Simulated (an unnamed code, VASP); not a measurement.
# Al (110): VASP beside the unnamed code, part 2 of 2

One calculation is typed for both programs; each brings its own data sets. How far apart do they land? The cell is taken from a series of runs on this material, whose earlier steps may have relaxed, scaled, displaced or heated it; both programs get it as it stands.

VASP 6.6.1 and the unnamed code.

So far: The starting structure; VASP: single point, PBE, pair 1; the unnamed code: single point, PBE, pair 1; Side by side.

### 5. VASP: single point, PBE, pair 2

Level of this step: PBE; plane waves and PAW (Al) (VASP).

With cell and atoms fixed, the geometry can't cause a difference; cores, projectors, grids and the points listed under the comparison can. This pair takes another cell of the material, with 7 atoms against 8 for the pair before.

File INCAR:

```
SYSTEM = Al
PREC = Accurate
ENCUT = 400
EDIFF = 1E-06
NELM = 120
ISMEAR = -1
SIGMA = 0.1
LREAL = .FALSE.
ALGO = Normal
GGA = PE
NBANDS = 17
LORBIT = 11
LWAVE = .FALSE.
LCHARG = .FALSE.
ISIF = 2
LDIPOL = .TRUE.
IDIPOL = 3
DIPOL = 0.5 0.5 0.5
LVHAR = .TRUE.
LASPH = .TRUE.
GGA_COMPAT = .FALSE.
NELMDL = -8
KPAR = 4
```

File POSCAR:

```
Al
1.0
    4.0500000000      0.0000000000      0.0000000000
    0.0000000000      2.8637824638      0.0000000000
    0.0000000000      0.0000000000     34.5913473914
Al
7
Direct
    0.0000000000      0.0000000000      0.3758165258
    0.5000000000      0.5000000000      0.4172110172
    0.0000000000      0.0000000000      0.4586055086
    0.5000000000      0.5000000000      0.5000000000
    0.0000000000      0.0000000000      0.5413944914
    0.5000000000      0.5000000000      0.5827889828
    0.0000000000      0.0000000000      0.6241834742
```

File KPOINTS:

```
Automatic mesh
0
Gamma
10 14 1
0 0 0
```

The projector-augmented-wave data sets are Al (PBE family, release 64).

Launch:

```console
$ mpirun -np 4 vasp_std
```

Numbers of over 12 decimals in the logs are rounded to 6 here.

What it wrote:

```text
[banner, memory and clock lines left out]
running    4 mpi-ranks, on    1 nodes
[...]
LDA part: xc-table for (Slater+PW92), standard interpolation
 POSCAR, INCAR and KPOINTS ok, starting setup
[...]
entering main loop
       N       E                     dE             d eps       ncg     rms          rms(c)
DAV:   1     0.692309743260E+02    0.69231E+02   -0.53769E+03  1632   0.667E+02
DAV:   2    -0.224396518468E+02   -0.91671E+02   -0.87742E+02  2244   0.132E+02
DAV:   3    -0.258316736888E+02   -0.33920E+01   -0.33444E+01  2197   0.289E+01
DAV:   4    -0.259579344907E+02   -0.12626E+00   -0.12609E+00  2915   0.663E+00
[...]
DAV:  24    -0.247775874027E+02   -0.53160E-05   -0.12532E-07  1384   0.114E-03    0.152E-04
DAV:  25    -0.247775899839E+02   -0.25811E-05   -0.71398E-08  1327   0.839E-04    0.245E-04
DAV:  26    -0.247775906290E+02   -0.64511E-06   -0.13760E-08  1258   0.538E-04
   1 F= -.24777591E+02 E0= -.24720851E+02  d E =-.113479E+00
```

Parts of OUTCAR (step 5):

```text
  Total       -1.9017551     -2.6786509     -0.4871905      0.0000000      0.0000000      0.0000000
  in kB       -7.5945604    -10.6970535     -1.9455699      0.0000000      0.0000000      0.0000000
  external PRESSURE =      -6.7457280 kB  Pullay stress =       0.0000000 kB

 POSITION                                       TOTAL-FORCE (eV/Angst)
 -----------------------------------------------------------------------------------
      0.00000      0.00000     13.00000         0.000000      0.000000      0.227830
      2.02500      1.43189     14.43189         0.000000      0.000000     -0.249863
      0.00000      0.00000     15.86378         0.000000      0.000000     -0.019677
      2.02500      1.43189     17.29567         0.000000      0.000000      0.000000
      0.00000      0.00000     18.72756         0.000000      0.000000      0.019677
      2.02500      1.43189     20.15946         0.000000      0.000000      0.249863
      0.00000      0.00000     21.59135         0.000000      0.000000     -0.227830
 -----------------------------------------------------------------------------------
    total drift:                               -0.000000     -0.000000      0.000000

  FREE ENERGIE OF THE ION-ELECTRON SYSTEM (eV)
  ---------------------------------------------------
  free  energy   TOTEN  =       -24.7775906290 eV

  energy  without entropy=      -24.6641111557  energy(sigma->0) =      -24.72085089

[... 3 further parts left out ...]
[key lines of the parts left out:]
E-fermi :  -0.5292
```

### 6. The unnamed code: single point, PBE, pair 2

The same cell, functional, mesh and smearing now go to the unnamed code, which takes its cutoff from its data sets.

The cell is taken from a series of runs on this material, whose earlier steps may have relaxed, scaled, displaced or heated it; both programs get it as it stands.

File input.yaml:

```yaml
crystal:
  lattice:
    - [4.05, 0.0, 0.0]
    - [0.0, 2.8637824638, 0.0]
    - [0.0, 0.0, 34.5913473914]
  atoms:
    - { symbol: Al, position: [0.0, 0.0, 0.3758165258] }
    - { symbol: Al, position: [0.5, 0.5, 0.4172110172] }
    - { symbol: Al, position: [0.0, 0.0, 0.4586055086] }
    - { symbol: Al, position: [0.5, 0.5, 0.5] }
    - { symbol: Al, position: [0.0, 0.0, 0.5413944914] }
    - { symbol: Al, position: [0.5, 0.5, 0.5827889828] }
    - { symbol: Al, position: [0.0, 0.0, 0.6241834742] }
kpoints:
  mp_grid: { grid: [10, 14, 1] }
hamiltonian:
  xc: pbe
scf:
  occupations: { method: fermi_dirac, width: 0.1 }
  convergence: { dr2_threshold: 1.0e-09 }
efield:
  axis: 3
  dipole_correction: true
  ramp_position: 0.97
  ramp_width: 0.06
output:
  write_potential: true
  write_density: true
  volumetric_format: npy
```

Launch:

```console
$ dft run input.yaml --threads 2 --pin off --max-ram 3072MiB --backend cpu --events-out ev --progress --plain --runs-dir out
```

What it wrote:

```text
[...]
Crystal: 7 atoms, lattice volume = 401.201 Å³
Basis set: ecut = 420 eV, 7859 PW (Γ)
Bands: 18, of which v1, the nominal top of the filled ones, is band 11 counted from 1 (10 counted from 0)
Symmetry: 4 space group operations
k-points: 48 of 140
[...]
k-point 1: bands = [... 7 lower, -2.1668, -1.7106, -0.7222, -0.7044, -0.3369, 1.0063, 1.1855, 2.0000, ... 3 higher]
  k-point 2: bands = [... 7 lower, -1.9139, -1.4511, -0.4691, -0.4505, -0.1402, 1.2105, 1.4386, 1.5114, ... 3 higher]
  k-point 47: bands = [... 7 lower, -3.4437, -2.6150, -2.6029, -2.4856, -1.3870, -1.2875, -0.1362, -0.0761, ... 3 higher]
[key lines of the parts left out:]
SCF converged after 7 iterations
Free energy (F): -3761.074078 eV
Fermi energy:    -0.544593 eV
Dipole field:    D = 0.000000 V/Å  (p = 0.000000 e·Å, saw-weighted, corrected)
Work function:   Φ+ = 4.0375 eV   Φ− = 4.0375 eV
```

Run time: 56 s. Hardware: 2 threads of Arm Neoverse N1, shared host.

### 7. Differences

Both answers:

| quantity | unnamed code | VASP | difference |
| --- | --- | --- | --- |
| work function, lower of the two faces (eV) | 4.04 | 4.04 | 0.00 |
| work function, higher of the two faces (eV) | 4.04 | 4.04 | 0.00 |

Where the cell holds vacuum, a pressure given here is an average over it and none of the material.

### 8. The unnamed code: single point, PBE, pair 3

With cell and atoms fixed, the geometry can't cause a difference; cores, projectors, grids and the points listed under the comparison can. This pair takes another cell of the material, with 10 atoms against 7 for the pair before.

The cell is taken from a series of runs on this material, whose earlier steps may have relaxed, scaled, displaced or heated it; both programs get it as it stands.

input.yaml, the sections that differ from step 6:

```yaml
crystal:
  lattice:
    - [4.05, 0.0, 0.0]
    - [0.0, 2.8637824638, 0.0]
    - [0.0, 0.0, 30.8870210871]
  atoms:
    - { symbol: Al, position: [0.5, 0.5, 0.291384526] }
    - { symbol: Al, position: [0.0, 0.0, 0.3377435202] }
    - { symbol: Al, position: [0.5, 0.5, 0.3841025145] }
    - { symbol: Al, position: [0.0, 0.0, 0.4304615087] }
    - { symbol: Al, position: [0.5, 0.5, 0.4768205029] }
    - { symbol: Al, position: [0.0, 0.0, 0.5231794971] }
    - { symbol: Al, position: [0.5, 0.5, 0.5695384913] }
    - { symbol: Al, position: [0.0, 0.0, 0.6158974855] }
    - { symbol: Al, position: [0.5, 0.5, 0.6622564798] }
    - { symbol: Al, position: [0.0, 0.0, 0.708615474] }
# kpoints, hamiltonian, scf, efield, output: as in step 6
```

What it wrote:

```text
[...]
Crystal: 10 atoms, lattice volume = 358.238 Å³
Basis set: ecut = 420 eV, 7035 PW (Γ)
Bands: 25, of which v1, the nominal top of the filled ones, is band 15 counted from 1 (14 counted from 0)
Symmetry: 4 space group operations
k-points: 48 of 140
[...]
k-point 0: bands = [... 11 lower, 0.0824, 0.5960, 0.9469, 1.0055, 1.3984, 2.2996, 2.6147, 2.7891, ... 6 higher]
  k-point 1: bands = [... 11 lower, 0.1711, 0.6840, 1.0245, 1.0899, 1.4844, 2.3840, 2.6964, 2.8505, ... 6 higher]
  k-point 2: bands = [... 11 lower, 0.4326, 0.9434, 1.2379, 1.3431, 1.7360, 2.6374, 2.8186, 2.9282, ... 6 higher]
  k-point 47: bands = [... 11 lower, -1.4403, -0.7017, -0.7017, -0.3889, -0.3889, 0.4261, 0.4261, 1.2682, ... 6 higher]
[key lines of the parts left out:]
SCF converged after 7 iterations
Free energy (F): -5373.614168 eV
Fermi energy:    1.527759 eV
Dipole field:    D = 0.000002 V/Å  (p = 0.000005 e·Å, saw-weighted, corrected)
Work function:   Φ+ = 4.0722 eV   Φ− = 4.0722 eV
```

It took 69 s on 2 threads of Arm Neoverse N1, shared host.

### 9. VASP: single point, PBE, pair 3

The same cell, functional, mesh and smearing now go to VASP, with its own data sets.

INCAR, as its differences from that of step 5:

```diff
@@ -10,3 +10,3 @@
 GGA = PE
-NBANDS = 17
+NBANDS = 25
 LORBIT = 11
```

File POSCAR:

```
Al
1.0
    4.0500000000      0.0000000000      0.0000000000
    0.0000000000      2.8637824638      0.0000000000
    0.0000000000      0.0000000000     30.8870210871
Al
10
Direct
    0.5000000000      0.5000000000      0.2913845260
    0.0000000000      0.0000000000      0.3377435202
    0.5000000000      0.5000000000      0.3841025145
    0.0000000000      0.0000000000      0.4304615087
    0.5000000000      0.5000000000      0.4768205029
    0.0000000000      0.0000000000      0.5231794971
    0.5000000000      0.5000000000      0.5695384913
    0.0000000000      0.0000000000      0.6158974855
    0.5000000000      0.5000000000      0.6622564798
    0.0000000000      0.0000000000      0.7086154740
```

KPOINTS is that of step 5.

Launch:

```console
$ mpirun -np 4 vasp_std
```

What it wrote:

```text
[banner, memory and clock lines left out]
running    4 mpi-ranks, on    1 nodes
[...]
LDA part: xc-table for (Slater+PW92), standard interpolation
 POSCAR, INCAR and KPOINTS ok, starting setup
[...]
entering main loop
       N       E                     dE             d eps       ncg     rms          rms(c)
DAV:   1     0.686658446169E+02    0.68666E+02   -0.82471E+03  2400   0.713E+02
DAV:   2    -0.324440102150E+02   -0.10111E+03   -0.93835E+02  3279   0.131E+02
DAV:   3    -0.372230046499E+02   -0.47790E+01   -0.46322E+01  3320   0.277E+01
DAV:   4    -0.374125857845E+02   -0.18958E+00   -0.18931E+00  3928   0.661E+00
[...]
DAV:  25    -0.360471455103E+02   -0.70423E-05   -0.29313E-07  1905   0.146E-03    0.907E-04
DAV:  26    -0.360471489894E+02   -0.34791E-05   -0.18996E-07  1897   0.136E-03    0.368E-04
DAV:  27    -0.360471497122E+02   -0.72281E-06   -0.32903E-08  1760   0.607E-04
   1 F= -.36047150E+02 E0= -.35972329E+02  d E =-.149642E+00
```

Hardware: 4 MPI ranks of Intel Xeon Platinum 8488C (Sapphire Rapids), shared host.

Parts of OUTCAR (step 9):

```text
  Total       -1.7038216     -2.8659175     -1.1737545      0.0000000      0.0000000      0.0000000
  in kB       -7.6201517    -12.8174962     -5.2494859      0.0000000      0.0000000      0.0000000
  external PRESSURE =      -8.5623779 kB  Pullay stress =       0.0000000 kB

 POSITION                                       TOTAL-FORCE (eV/Angst)
 -----------------------------------------------------------------------------------
      2.02500      1.43189      9.00000         0.000000      0.000000      0.226775
      0.00000      0.00000     10.43189         0.000000      0.000000     -0.132562
      2.02500      1.43189     11.86378         0.000000      0.000000      0.015547
      0.00000      0.00000     13.29567         0.000000      0.000000     -0.106784
      2.02500      1.43189     14.72756         0.000000      0.000000     -0.066963
      0.00000      0.00000     16.15946         0.000000      0.000000      0.066963
      2.02500      1.43189     17.59135         0.000000      0.000000      0.106784
      0.00000      0.00000     19.02324         0.000000      0.000000     -0.015547
      2.02500      1.43189     20.45513         0.000000      0.000000      0.132562
      0.00000      0.00000     21.88702         0.000000      0.000000     -0.226775
 -----------------------------------------------------------------------------------
    total drift:                                0.000000      0.000000      0.000000

  FREE ENERGIE OF THE ION-ELECTRON SYSTEM (eV)
  ---------------------------------------------------
  free  energy   TOTEN  =       -36.0471497122 eV

  energy  without entropy=      -35.8975079725  energy(sigma->0) =      -35.97232884

[... 3 further parts left out ...]
[key lines of the parts left out:]
E-fermi :   1.5538
```

### 10. Comparison

Compared:

```
                                   quantity  unnamed  VASP  difference
 work function, lower of the two faces (eV)    4.07  4.08        0.00
work function, higher of the two faces (eV)    4.07  4.08        0.00
```

Where the cell holds vacuum, a pressure given here is an average over it and none of the material.

### 11. Outcome

```yaml
difference_in_work_function_lower_of_the_two_faces_single_point_pbe_pair_1: -0.0026 eV
difference_in_work_function_lower_of_the_two_faces_single_point_pbe_pair_2: -0.0027 eV
difference_in_work_function_lower_of_the_two_faces_single_point_pbe_pair_3: -0.0030 eV
```

What this shows: The difference in work function, lower of the two faces is -0.0026 eV (single point, PBE, pair 1). 1 further pair of this series is not shown here. How closely two codes agree says nothing of how well the functional describes the real material.

[Lines on the potential files, build, host, timing and source positions are cut from VASP's logs without a mark.]

[Logs are printed without paths, hosts, clocks, repeated set-up lines and the standing remarks that a program may print on its own settings, such as how far it seeks lower states.]

[Hosts, paths, dates, database ids (printed as entryN), source tags and the programs' standing remarks are cut or masked in the printed files.]

[VASP runs that did not converge can be left out without a line of their own.]
